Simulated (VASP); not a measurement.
Method: PW91 GGA, VASP's PBE PAW potentials (set 64) (plane waves; VASP).

The input files of a VASP run:

POSCAR:
```
Be2C
1
    0.0000000000     2.1640187682     2.1640187682
    2.1640187682     0.0000000000     2.1640187682
    2.1640187682     2.1640187682     0.0000000000
Be C
2 1
Direct
  0.2500000000   0.2500000000   0.2500000000
  0.7500000000   0.7500000000   0.7500000000
  0.0000000000   0.0000000000   0.0000000000
```

INCAR:
```
ALGO=Normal
EDIFF=1E-7
ENCUT=520
GGA=91
ICHARG=11
ISMEAR=0
LASPH=.TRUE.
LCHARG=.FALSE.
LORBIT=11
LREAL=.FALSE.
LWAVE=.FALSE.
NELM=100
PREC=Accurate
SIGMA=0.05
SYSTEM=Be2C
```

### KPOINTS
```
k-points along high-symmetry lines
15
Line-mode
Reciprocal
  0.000000   0.000000   0.000000 ! GAMMA
  0.500000   0.000000   0.500000 ! X

  0.500000   0.000000   0.500000 ! X
  0.625000   0.250000   0.625000 ! U

  0.375000   0.375000   0.750000 ! K
  0.000000   0.000000   0.000000 ! GAMMA

  0.000000   0.000000   0.000000 ! GAMMA
  0.500000   0.500000   0.500000 ! L

  0.500000   0.500000   0.500000 ! L
  0.500000   0.250000   0.750000 ! W

  0.500000   0.250000   0.750000 ! W
  0.500000   0.000000   0.500000 ! X
```

POTCAR, in this order: Be C (PBE.64 set). Program: vasp_std. Read from the step before: CHGCAR.

What VASP printed:

### OSZICAR
```
       N       E                     dE             d eps       ncg     rms          rms(c)
DAV:   1     0.552975794975E+01    0.55298E+01   -0.40735E+03  1440   0.905E+02
DAV:   2    -0.152069459267E+02   -0.20737E+02   -0.19669E+02  2272   0.122E+02
DAV:   3    -0.156300010029E+02   -0.42306E+00   -0.33126E+00  1776   0.158E+01
DAV:   4    -0.156330559044E+02   -0.30549E-02   -0.30549E-02  2312   0.118E+00
DAV:   5    -0.156330692649E+02   -0.13360E-04   -0.13360E-04  1792   0.355E-02
DAV:   6    -0.156330693105E+02   -0.45662E-07   -0.45921E-07  2296   0.237E-03
   1 F= -.15633069E+02 E0= -.15633069E+02  d E =-.353219E-19
```

**OUTCAR**
```
 val. band max:        7.6999360162   @ k =   0.0000   0.0000   0.0000

 cond. band min:       8.9213075648   @ k =   0.5000   0.0000   0.5000



 k-point     1 :       0.0000    0.0000    0.0000
  band No.  band energies     occupation
      1      -7.3145      2.00000
      2       7.6999      2.00000
      3       7.6999      2.00000
      4       7.6999      2.00000
      5      11.8639      0.00000
      6      11.8639      0.00000
      7      11.8639      0.00000
      8      14.5089      0.00000

 k-point     2 :       0.0357    0.0000    0.0357
  band No.  band energies     occupation
      1      -7.2874      2.00000
      2       7.5517      2.00000
      3       7.5517      2.00000
      4       7.6037      2.00000
      5      11.8827      0.00000
      6      12.0388      0.00000
      7      12.0388      0.00000
      8      14.5666      0.00000

 k-point     3 :       0.0714    0.0000    0.0714
  band No.  band energies     occupation
      1      -7.2060      2.00000
      2       7.1705      2.00000
      3       7.1705      2.00000
      4       7.3315      2.00000
      5      11.9383      0.00000
      6      12.4994      0.00000
      7      12.4994      0.00000
      8      14.6834      0.00000

 k-point     4 :       0.1071    0.0000    0.1071
  band No.  band energies     occupation
      1      -7.0711      2.00000
      2       6.6682      2.00000
      3       6.6682      2.00000
      4       6.9211      2.00000
      5      12.0285      0.00000
      6      13.1313      0.00000
      7      13.1313      0.00000
      8      14.6802      0.00000

 k-point     5 :       0.1429    0.0000    0.1429
  band No.  band energies     occupation
      1      -6.8836      2.00000
      2       6.1247      2.00000
      3       6.1247      2.00000
      4       6.4125      2.00000
      5      12.1495      0.00000
      6      13.8523      0.00000
      7      13.8523      0.00000
      8      14.3198      0.00000
...
```

The density is held fixed in this step, so its total energy and stress have no physical meaning.

The compound is Be2C in the antifluorite structure. It was relaxed first.
